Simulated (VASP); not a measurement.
```xyz
2
Lattice="2.9069 0.0000 0.0000 0.0000 2.9069 0.0000 0.0000 0.0000 2.9069" Properties=species:S:1:pos:R:3 pbc="T T T"
Zn     1.4535     1.4535     1.4535
Cu     0.0000     0.0000     0.0000
```

These are PBEsol GGA, VASP's PBE PAW potentials (set 64) (plane waves; VASP) values and carry that method's errors. Run with 480 eV cut-off, 12×12×12 Γ-centred mesh, first-order Methfessel-Paxton smearing of 0.10 eV, potentials Zn Cu.

Each row applies one change to this cell, which was relaxed at other settings and keeps the small stress of the first row; at a fixed cut-off the stress holds a Pulay part, so it need not integrate to ΔE exactly. Stress is in GPa, positive when the cell is compressed.

| change | ΔE (meV/atom) | σxx | σyy | σzz | largest shear component, with its sign (GPa) | largest force (eV/Å) |
|---|---|---|---|---|---|---|
| none | 0.0 | 0.91 | 0.91 | 0.91 | 0.00 | 0.000 |
| atom 2 (Cu) moved by -0.200 Å along z | 52.0 | 4.37 | 4.37 | 1.65 | 0.00 | 1.044 |
| uniaxial strain of -1.5 % along z | 2.7 | 2.99 | 2.99 | 3.18 | 0.00 | 0.000 |
| atom 2 (Cu) moved by -0.075 Å along z | ___ | ___ | ___ | ___ | ___ | ___ |
| isotropic strain of -2.0 % | ___ | ___ | ___ | ___ | ___ | ___ |
| atom 2 (Cu) moved by 0.200 Å along y | 52.0 | 4.37 | 1.65 | 4.37 | 0.00 | 1.044 |
| isotropic strain of -1.5 % | 15.4 | 7.98 | 7.98 | 7.98 | 0.00 | 0.000 |

Problem. Some entries are withheld; supply them.

Solution. 
- isotropic strain of -2.0 %, ΔE (meV/atom): 26.0
- isotropic strain of -2.0 %, σxx: 10.73
- isotropic strain of -2.0 %, σyy: 10.73
- isotropic strain of -2.0 %, σzz: 10.73
- isotropic strain of -2.0 %, largest shear component, with its sign (GPa): 0.00
- isotropic strain of -2.0 %, largest force (eV/Å): 0.000
- atom 2 (Cu) moved by -0.075 Å along z, ΔE (meV/atom): 7.2
- atom 2 (Cu) moved by -0.075 Å along z, σxx: 1.39
- atom 2 (Cu) moved by -0.075 Å along z, σyy: 1.39
- atom 2 (Cu) moved by -0.075 Å along z, σzz: 0.98
- atom 2 (Cu) moved by -0.075 Å along z, largest shear component, with its sign (GPa): 0.00
- atom 2 (Cu) moved by -0.075 Å along z, largest force (eV/Å): 0.389

Failed runs are left out, and for metals the shear rows, which the mesh's noise covers.

The compound is CuZn in the CsCl type structure. The electron count is odd and the run is not spin-polarised, which forces a metal.
